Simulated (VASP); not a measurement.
Level of theory: B3LYP hybrid, VASP's PBE PAW potentials (set 64) (plane waves; VASP).

The input files of a VASP run:

### KPOINTS
```
Automatic mesh
0
Gamma
3 3 3
0 0 0
```

### POSCAR
```
Bi2Te3
1
    2.1547220000     1.2440290000    10.4879230000
   -2.1547220000     1.2440290000    10.4879230000
    0.0000000000    -2.4880590000    10.4879230000
Bi Te
2 3
Direct
  0.6031700000   0.6031700000   0.6031700000
  0.3968300000   0.3968300000   0.3968300000
  0.7831930000   0.7831930000   0.7831930000
  0.2168070000   0.2168070000   0.2168070000
  0.0000000000   0.0000000000   0.0000000000
```

**INCAR**
```
SYSTEM  =  Bi2Te3
PREC  =  Accurate; ENCUT  =  300; LREAL  =  .FALSE.
LASPH  =  .TRUE.; ISYM  =  3
EDIFF  =  1E-6; NELM  =  100; ALGO  =  Normal
LMAXMIX  =  4
ISMEAR  =  -1; SIGMA  =  0.05
GGA  =  B3; AGGAC  =  0.81; AGGAX  =  0.72
ALDAC  =  0.19; LHFCALC  =  .TRUE.; AEXX  =  0.2
HFRCUT  =  -1; PRECFOCK  =  Fast
ISIF  =  2
LWAVE  =  .FALSE.; LCHARG  =  .FALSE.
```

POTCAR, in this order: Bi_d Te (PBE.64 set). Program: vasp_std.

The run wrote:

OSZICAR:
```
       N       E                     dE             d eps       ncg     rms          rms(c)
DAV:   1    -0.915715835205E+04   -0.91572E+04   -0.17544E+04   368   0.114E+03
DAV:   2    -0.949800044622E+04   -0.34084E+03   -0.33314E+03   408   0.333E+02
DAV:   3    -0.952921370961E+04   -0.31213E+02   -0.30441E+02   424   0.119E+02
DAV:   4    -0.953055925968E+04   -0.13456E+01   -0.13392E+01   416   0.251E+01
DAV:   5    -0.212638198881E+02    0.95093E+04   -0.20864E+01   412   0.499E+01    0.237E+01
DAV:   6    -0.208552382136E+02    0.40858E+00   -0.13891E+00   388   0.754E+00    0.125E+01
DAV:   7    -0.209269181275E+02   -0.71680E-01   -0.76458E-01   432   0.368E+00    0.628E+00
DAV:   8    -0.209404572931E+02   -0.13539E-01   -0.63232E-02   404   0.129E+00    0.418E+00
DAV:   9    -0.209355534952E+02    0.49038E-02   -0.21392E-02   416   0.789E-01    0.261E+00
DAV:  10    -0.209364176044E+02   -0.86411E-03   -0.86097E-03   404   0.361E-01    0.146E+00
DAV:  11    -0.209360555045E+02    0.36210E-03   -0.90825E-04   420   0.215E-01    0.855E-01
DAV:  12    -0.209360219593E+02    0.33545E-04   -0.99208E-04   432   0.150E-01    0.477E-01
DAV:  13    -0.209360806692E+02   -0.58710E-04   -0.23107E-04   424   0.657E-02    0.294E-01
DAV:  14    -0.209360763670E+02    0.43023E-05   -0.18187E-05   372   0.329E-02    0.178E-01
DAV:  15    -0.209360811129E+02   -0.47460E-05   -0.28274E-05   336   0.255E-02    0.108E-01
DAV:  16    -0.209360854099E+02   -0.42970E-05   -0.75661E-06   372   0.132E-02    0.689E-02
DAV:  17    -0.209360863267E+02   -0.91678E-06   -0.77903E-07   232   0.767E-03
   1 F= -.20936086E+02 E0= -.20936086E+02  d E =-.968245E-08
```

File OUTCAR:
```
------------------------ aborting loop because EDIFF is reached ----------------------------------------
  FORCE on cell =-STRESS in cart. coord.  units (eV):
  Direction    XX          YY          ZZ          XY          YZ          ZX
  --------------------------------------------------------------------------------------
  Total        4.3714973      4.3714974      5.7280718     -0.0000000     -0.0000002      0.0000000
  in kB       41.5219933     41.5219938     54.4072068     -0.0000000     -0.0000017      0.0000000
  external PRESSURE =      45.8170646 kB  Pullay stress =       0.0000000 kB
  volume of cell :      168.68
      direct lattice vectors                 reciprocal lattice vectors
     2.154722000  1.244029000 10.487923000     0.232048496  0.133973261  0.031782592
    -2.154722000  1.244029000 10.487923000    -0.232048496  0.133973261  0.031782592
     0.000000000 -2.488059000 10.487923000     0.000000000 -0.267946522  0.031782579
 POSITION                                       TOTAL-FORCE (eV/Angst)
 -----------------------------------------------------------------------------------
      0.00000     -0.00000     18.97800         0.000000      0.000000     -0.011201
      0.00000     -0.00000     12.48577         0.000000     -0.000000      0.011201
      0.00000     -0.00000     24.64220         0.000000     -0.000000      0.407964
      0.00000     -0.00000      6.82157         0.000000      0.000000     -0.407964
      0.00000      0.00000      0.00000         0.000000     -0.000000      0.000000
 -----------------------------------------------------------------------------------
    total drift:                               -0.000021     -0.000014     -0.000030
  FREE ENERGIE OF THE ION-ELECTRON SYSTEM (eV)
  ---------------------------------------------------
  free  energy   TOTEN  =       -20.9360863267 eV

  energy  without entropy=      -20.9360863170  energy(sigma->0) =      -20.93608632

  exchange ACFDT corr.  =         0.00000000  see jH, gK, PRB 81, 115126
```
(Selected blocks of OUTCAR.)

At this cut-off the stress carries a Pulay error, which pulls relaxed volumes low.

The structure is a computed database's Bi2Te3 entry with its cell rescaled, so the pressure and forces aren't those of an equilibrium cell; how it stands against other phases isn't given here. The cell was not relaxed at this level. Spin–orbit coupling, which is strong in this compound, was left out. The k-mesh is coarse (spacing up to 0.57 per Å, 2π included), so the numbers may not be converged in it. The run is one of a series of settings (AEXX = 0.2, AGGAC = 0.81, AGGAX = 0.72, ALDAC = 0.19, GGA = B3, HFRCUT = -1, ISYM = 3, LHFCALC = .TRUE., PRECFOCK = Fast, KPOINTS 3×3×3 Γ-centred mesh, POTCAR Bi_d Te (PBE.64 set) against the base run), some of them coarse on purpose.
